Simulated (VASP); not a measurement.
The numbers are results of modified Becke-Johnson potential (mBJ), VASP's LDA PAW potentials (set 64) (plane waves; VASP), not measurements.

A VASP calculation is set up with these files.

File KPOINTS:
```
Automatic mesh
0
Gamma
4 5 5
0 0 0
```

**POSCAR**
```
Sn
1
    6.4415447335     0.0000000000     0.0000000000
    0.0000000000     4.6612652223     0.0000000000
    0.0000000000     0.0000000000     4.5788201562
Sn
4
Direct
  0.9982845655   0.0000000000   0.0000000000
  0.2517154345   0.0000000000   0.5000000000
  0.4982845655   0.5000000000   0.5000000000
  0.7517154345   0.5000000000   0.0000000000
```

**KPOINTS_OPT**
```
k-points along high-symmetry lines
15
Line-mode
Reciprocal
  0.000000   0.000000   0.000000 ! GAMMA
  0.500000   0.500000   0.000000 ! S

  0.000000   0.000000   0.000000 ! GAMMA
  0.000000   0.000000   0.500000 ! Z

  0.000000   0.000000   0.000000 ! GAMMA
  0.500000   0.000000   0.000000 ! X

  0.000000   0.000000   0.000000 ! GAMMA
  0.000000   0.500000   0.000000 ! Y

  0.000000   0.000000   0.000000 ! GAMMA
  0.500000   0.000000   0.500000 ! U

  0.000000   0.000000   0.000000 ! GAMMA
  0.000000   0.500000   0.500000 ! T

  0.500000   0.500000   0.000000 ! S
  0.500000   0.500000   0.500000 ! R

  0.000000   0.000000   0.500000 ! Z
  0.500000   0.500000   0.500000 ! R
```

**INCAR**
```
SYSTEM = Sn
PREC = Accurate; ENCUT = 400; LREAL = F
LASPH = T
EDIFF = 1E-6; NELM = 200; ALGO = Normal
LMAXMIX = 4; LMIXTAU = T
ISMEAR = 0; SIGMA = 0.05
METAGGA = MBJ
ISIF = 0
LWAVE = F; LCHARG = F; LORBIT = 11
```

POTCAR, in this order: Sn_d (LDA.64 set). Program: vasp_std. Read from the step before: WAVECAR.

What VASP printed:

File OUTCAR:
```
 ion  position               nearest neighbor table
   1  0.998  0.000  0.000-   2 2.81   2 2.81   4 2.82   4 2.82
   2  0.252  0.000  0.500-   1 2.81   1 2.81   3 2.82   3 2.82
   3  0.498  0.500  0.500-   4 2.81   4 2.81   2 2.82   2 2.82
   4  0.752  0.500  0.000-   3 2.81   3 2.81   1 2.82   1 2.82
  LATTYP: Found a simple orthorhombic cell.
 ALAT       =     4.5788201562
 B/A-ratio  =     1.0180057446
 C/A-ratio  =     1.4068132213
 Subroutine PRICEL returns following result:
  LATTYP: Found a body centered orthorhombic cell.
 ALAT       =     4.5788201562
 B/A-ratio  =     1.0180057446
 C/A-ratio  =     1.4068132213
 Subroutine GETGRP returns: Found  8 space group operations
The static configuration has the point symmetry C_2v.
 The point group associated with its full space group is D_2h.
The dynamic configuration has the point symmetry C_2v.
 Subroutine INISYM returns: Found  8 space group operations
 Subroutine IBZKPT returns following result:
 Found     27 irreducible k-points:

 Following reciprocal coordinates:
            Coordinates               Weight
  0.000000  0.000000  0.000000      1.000000
  0.250000  0.000000  0.000000      2.000000
  0.500000  0.000000  0.000000      1.000000
  0.000000  0.200000  0.000000      2.000000
  0.250000  0.200000  0.000000      4.000000
  0.500000  0.200000  0.000000      2.000000
  0.000000  0.400000  0.000000      2.000000
  0.250000  0.400000  0.000000      4.000000
  0.500000  0.400000  0.000000      2.000000
  0.000000  0.000000  0.200000      2.000000
  0.250000  0.000000  0.200000      4.000000
  0.500000  0.000000  0.200000      2.000000
  0.000000  0.200000  0.200000      4.000000
  0.250000  0.200000  0.200000      8.000000
  0.500000  0.200000  0.200000      4.000000
  0.000000  0.400000  0.200000      4.000000
...
```

**OSZICAR**
```
       N       E                     dE             d eps       ncg     rms          rms(c)
DAV:   1    -0.316810049537E+03   -0.31681E+03   -0.33614E+00  2410   0.210E+01    0.175E+00
DAV:   2    -0.317033330211E+03   -0.22328E+00   -0.15833E+00  1784   0.751E+00    0.222E+00
DAV:   3    -0.316902140940E+03    0.13119E+00   -0.97127E-02  2690   0.174E+00    0.213E+00
DAV:   4    -0.315924068526E+03    0.97807E+00   -0.88725E-01  2033   0.765E+00    0.555E-01
DAV:   5    -0.315934772030E+03   -0.10704E-01   -0.64961E-01  1973   0.645E+00    0.510E-01
DAV:   6    -0.315588769881E+03    0.34600E+00   -0.15287E-01  1797   0.343E+00    0.337E-01
DAV:   7    -0.315615867250E+03   -0.27097E-01   -0.56480E-03  1813   0.648E-01    0.254E-01
DAV:   8    -0.315608017655E+03    0.78496E-02   -0.25393E-04  3016   0.833E-02    0.248E-01
DAV:   9    -0.315615878928E+03   -0.78613E-02   -0.25437E-04  2181   0.185E-01    0.219E-01
DAV:  10    -0.315572792097E+03    0.43087E-01   -0.64959E-03  2192   0.804E-01    0.948E-02
DAV:  11    -0.315588050489E+03   -0.15258E-01   -0.18303E-03  1806   0.216E-01    0.759E-02
DAV:  12    -0.315580543718E+03    0.75068E-02   -0.12802E-04  2206   0.921E-02    0.821E-02
DAV:  13    -0.315556019644E+03    0.24524E-01   -0.70851E-04  1833   0.112E-01    0.540E-02
DAV:  14    -0.315579265051E+03   -0.23245E-01   -0.10117E-03  1996   0.337E-01    0.347E-02
DAV:  15    -0.315580311297E+03   -0.10462E-02   -0.63928E-05  1988   0.904E-02    0.216E-02
DAV:  16    -0.315579157074E+03    0.11542E-02   -0.25780E-05  1929   0.363E-02    0.141E-02
DAV:  17    -0.315584691473E+03   -0.55344E-02   -0.23012E-05  1684   0.241E-02    0.921E-03
DAV:  18    -0.315585045498E+03   -0.35402E-03   -0.30000E-05  1988   0.427E-02    0.399E-03
DAV:  19    -0.315585270852E+03   -0.22535E-03   -0.30474E-06  1689   0.767E-03    0.367E-03
DAV:  20    -0.315585577572E+03   -0.30672E-03   -0.12562E-07   979   0.341E-03    0.324E-03
DAV:  21    -0.315585942400E+03   -0.36483E-03   -0.16108E-07   936   0.281E-03    0.294E-03
DAV:  22    -0.315585274440E+03    0.66796E-03   -0.17248E-07   912   0.402E-03    0.108E-03
DAV:  23    -0.315585218527E+03    0.55914E-04   -0.14215E-07   911   0.182E-03    0.582E-04
DAV:  24    -0.315585075785E+03    0.14274E-03   -0.28697E-08   909   0.937E-04    0.434E-04
DAV:  25    -0.315585024899E+03    0.50886E-04   -0.22994E-08   909   0.130E-03    0.140E-04
DAV:  26    -0.315585004961E+03    0.19938E-04   -0.42781E-09   909   0.521E-04    0.818E-05
DAV:  27    -0.315584991462E+03    0.13499E-04   -0.15135E-09   906   0.322E-04    0.104E-04
DAV:  28    -0.315584995539E+03   -0.40769E-05   -0.75746E-10   906   0.238E-04    0.810E-05
DAV:  29    -0.315584997927E+03   -0.23886E-05   -0.93821E-10   905   0.193E-04    0.630E-05
DAV:  30    -0.315584987126E+03    0.10802E-04   -0.57743E-10   902   0.223E-04    0.530E-05
DAV:  31    -0.315584992063E+03   -0.49368E-05   -0.22733E-10   900   0.119E-04    0.245E-05
DAV:  32    -0.315584991999E+03    0.63621E-07   -0.19516E-10   897   0.780E-05
   1 F= -.31558499E+03 E0= -.31558472E+03  d E =-.541523E-03
       N       E                     dE             ncg
       N       E                     dE             ncg
       N       E                     dE             ncg
       N       E                     dE             ncg
       N       E                     dE             ncg
```

**OUTCAR**
```
------------------------ aborting loop because EDIFF is reached ----------------------------------------
  volume of cell :      137.48
      direct lattice vectors                 reciprocal lattice vectors
     6.441544733  0.000000000  0.000000000     0.155242266  0.000000000  0.000000000
     0.000000000  4.661265222  0.000000000     0.000000000  0.214534027  0.000000000
     0.000000000  0.000000000  4.578820156     0.000000000  0.000000000  0.218396872
 POSITION                                       TOTAL-FORCE (eV/Angst)
 -----------------------------------------------------------------------------------
      6.43049      0.00000      0.00000         0.084047      0.000000      0.000000
      1.62144      0.00000      2.28941        -0.084047      0.000000     -0.000000
      3.20972      2.33063      2.28941         0.084047     -0.000000      0.000000
      4.84221      2.33063      0.00000        -0.084047     -0.000000     -0.000000
 -----------------------------------------------------------------------------------
    total drift:                                0.000000      0.000000     -0.000000
  FREE ENERGIE OF THE ION-ELECTRON SYSTEM (eV)
  ---------------------------------------------------
  free  energy   TOTEN  =      -315.5849919990 eV

  energy  without entropy=     -315.5844504758  energy(sigma->0) =     -315.58472124

     CMBJ =    1.0000

     CMBJA=   -0.0120

     CMBJB=    1.0230

     CMBJE=    0.5000

    CMBJ =    1.1970

 total charge

# of ion       s       p       d       tot
------------------------------------------
    1        1.047   1.252   9.961  12.260
    2        1.047   1.252   9.961  12.260
    3        1.047   1.252   9.961  12.260
    4        1.047   1.252   9.961  12.260
--------------------------------------------------
tot          4.186   5.008  39.844  49.039
```
(Selected blocks of OUTCAR.)

**OUTCAR**
```
 val. band max:        5.7035282987   @ k =   0.0000   0.0000   0.0000

 cond. band min:       5.7237787817   @ k =   0.0000   0.0000   0.0000


 Fermi energy:         5.7136535669

 k-point     1 :       0.0000    0.0000    0.0000
  band No.  band energies     occupation
      1     -16.6818      2.00000
      2     -16.6686      2.00000
      3     -16.6377      2.00000
      4     -16.6296      2.00000
      5     -16.6184      2.00000
      6     -16.5428      2.00000
      7     -16.5360      2.00000
      8     -16.5331      2.00000
      9     -16.5269      2.00000
     10     -16.3856      2.00000
     11     -16.3844      2.00000
     12     -16.3375      2.00000
     13     -16.3240      2.00000
     14     -16.2886      2.00000
     15     -16.2720      2.00000
     16     -16.2678      2.00000
     17     -16.2513      2.00000
     18     -16.2375      2.00000
     19     -16.2158      2.00000
     20     -16.2063      2.00000
     21      -4.8358      2.00000
     22      -1.7485      2.00000
     23      -1.7037      2.00000
     24       3.0660      2.00000
     25       3.2407      2.00000
     26       5.3584      2.00000
     27       5.5417      2.00000
     28       5.7035      1.22542
     29       5.7238      0.77458
     30       6.6088      0.00000
     31       6.8536      0.00000
     32       7.8553      0.00000
     33       7.8635      0.00000

 k-point     2 :       0.2500    0.0000    0.0000
  band No.  band energies     occupation
      1     -16.6760      2.00000
      2     -16.6622      2.00000
      3     -16.6450      2.00000
      4     -16.6300      2.00000
      5     -16.6269      2.00000
      6     -16.5854      2.00000
      7     -16.5244      2.00000
      8     -16.5198      2.00000
      9     -16.4589      2.00000
     10     -16.4424      2.00000
     11     -16.3983      2.00000
     12     -16.3281      2.00000
     13     -16.3122      2.00000
     14     -16.2768      2.00000
     15     -16.2744      2.00000
...
```

mBJ is a potential without an energy functional, so only the levels count. Unless said otherwise, spin-orbit coupling is left out, though it shifts the bands of the heavy elements here.

The compound is Sn in the diamond structure, grey tin, stable below 13 °C. This cell is distorted to orthorhombic and isn't an evenly strained film: in the cubic crystal the second and third axes would be equal, and the first √2 times as long. The levels near the gap at Γ belong to this distorted shape, not to unstrained grey tin.
